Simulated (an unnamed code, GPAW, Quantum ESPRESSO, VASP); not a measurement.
LaCu₂ (P6/mmm, 3 atoms in the cell) computed with different codes at matched settings

Self-consistent single point, at a second geometry (lattice scaled by 0.98). First geometry:

```xyz
3
Lattice="4.3003 0.0000 0.0000 -2.1501 3.7242 0.0000 0.0000 0.0000 3.8510" Properties=species:S:1:pos:R:3 pbc="T T T"
La     0.0000     0.0000     0.0000
Cu     0.0000     2.4828     1.9255
Cu     2.1501     1.2414     1.9255
```

Shared settings, as the unnamed code writes them: kpoints.mp_grid.grid = 9 9 9; scf.occupations.method = fermi_dirac; scf.occupations.width = 0.05 eV. Potentials and cutoffs stand in the table.

```
code                                                                      model  ΔF from the first geometry (meV/atom)  pressure (GPa)   cutoff
----------------  -------------------------------------------------------------  -------------------------------------  --------------  -------
VASP                               LDA (PZ), VASP's LDA PAW potentials (set 64)                                  -22.7           -2.02   300 eV
unnamed                             LDA (PW92), default PAW files made with PBE                                  -24.6           -0.95  default
GPAW              LDA (Perdew-Wang 92), GPAW PAW datasets LDA (gpaw-data 1.0.1)                                  -21.2           -0.70   850 eV
Quantum ESPRESSO            LDA (PZ), GBRV 1.5 ultrasoft (LDA) pseudopotentials                                  -23.1           -1.25    50 Ry
```

For VASP, and less so for Quantum ESPRESSO, the energy change implies a higher mean pressure, against the two pressures, than for the other programs: a sign of finite-basis (Pulay) stress.

On the unnamed code's run: spin polarisation is off.

The spread over the programs that give each value: ΔF from the first geometry within 3.4 meV/atom; pressure within 1.32 GPa.

The unnamed code's pressure is given at a fixed set of plane waves, as the other plane-wave codes print theirs; with its correction for the finite basis it is -0.90 GPa. The same LDA comes in different parametrisations, which differ slightly.

VASP's run is marked for a possible Pulay error in its stress at this cutoff; no cutoff test was made.

The starting cell comes from a database of computed structures (which also holds hypothetical and non-ambient phases and stackings), without a prior relaxation at this level. For this run, on top of that: lattice scaled by 0.98.

Left out of this page: Elk and FLEUR (not drawn, or without a comparable value).

Keys are those of the unnamed code.
